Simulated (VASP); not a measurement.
Write the native input for VASP 6.6.1 that does the following.

- Task: single point
- Functional: PBE
- Potentials or basis: VASP PAW PBE potentials, release 64 (Mn_pv, Zn, C, N)
- Cutoff: 520 eV
- k mesh: 2 × 2 × 2
- Occupations: gaussian, width 0.1 eV
- Spin: collinear spin, ferromagnetic start
- Starting moments: [4.08, 0.0, 0.0, 0.0, 0.0, 0.0, 0.0, 0.0, 0.0, 0.0] μB
- Dipole correction: no
- Further INCAR settings: ALGO = Normal; EDIFF = 1e-07; NBANDS = 46

The structure of MnZnC4N4 lies in POSCAR:

```
MnZnC4N4
1.0
    5.8976998481     -0.0219262409     -0.0215634324
   -0.0211305563      6.0264778651     -0.0206218981
   -0.0201953216     -0.0197565205      6.1247649990
Mn Zn C N
1 1 4 4
Direct
   -0.0021877401     -0.0021129367     -0.0019740947
    0.5015150543      0.5013467607      0.5013220593
    0.1989174950      0.1992214554      0.1988599048
    0.1999115117      0.7996336580      0.8007357356
    0.7997329090      0.1986322371      0.7992617692
    0.7987770782      0.7998562060      0.1985045667
    0.3094137349      0.3120555356      0.3132560715
    0.3119436697      0.6887728798      0.6889417467
    0.6918228937      0.3129300633      0.6870118604
    0.6901533935      0.6896641409      0.3140803804
```

The input as run:

INCAR

```
  PREC = Accurate
  ENCUT = 520
  EDIFF = 1E-7
  ISMEAR = 0
  SIGMA = 0.1
  LREAL = False
  LASPH = True
  NELM = 150
  ALGO = Normal
  ISIF = 2
  LWAVE = False
  LCHARG = False
  ISPIN = 2
  MAGMOM = 4.08 0 0 0 0 0 0 0 0 0
  LORBIT = 11
  LMAXMIX = 4
  GGA = PE
  NBANDS = 46
```

KPOINTS

```
Automatic mesh
0
Gamma
  2 2 2
```

Potentials or basis: VASP PAW PBE potentials, release 64 (Mn_pv, Zn, C, N).

The run is started by

```sh
$ cat potpaw_PBE.64/Mn_pv/POTCAR potpaw_PBE.64/Zn/POTCAR potpaw_PBE.64/C/POTCAR potpaw_PBE.64/N/POTCAR > POTCAR
$ mpirun -np 1 vasp_std > vasp.out
```

It gave:

* Pressure: 0.6 GPa
* Largest force: 0.404 eV/Å
* Band gap on the k mesh: 2.07 eV
* Net moment: 5.00 μB per cell
* Site moments: Mn +4.15; Zn +0.01; C -0.01, -0.02 (each value once); N +0.07 μB
* Valence electrons inside the program's atomic spheres: Mn 11.46; Zn 10.86; C 2.59; N 3.90

Caveat: the k points lie up to 0.53 Å⁻¹ apart; a cell with one magnetic atom can't hold antiferromagnetic order, which such compounds often take.

Wall time 4.3 min on 1 thread of Intel(R) Xeon(R) Platinum 8488C (Sapphire Rapids) (shared host), peak memory 0.47 GiB.
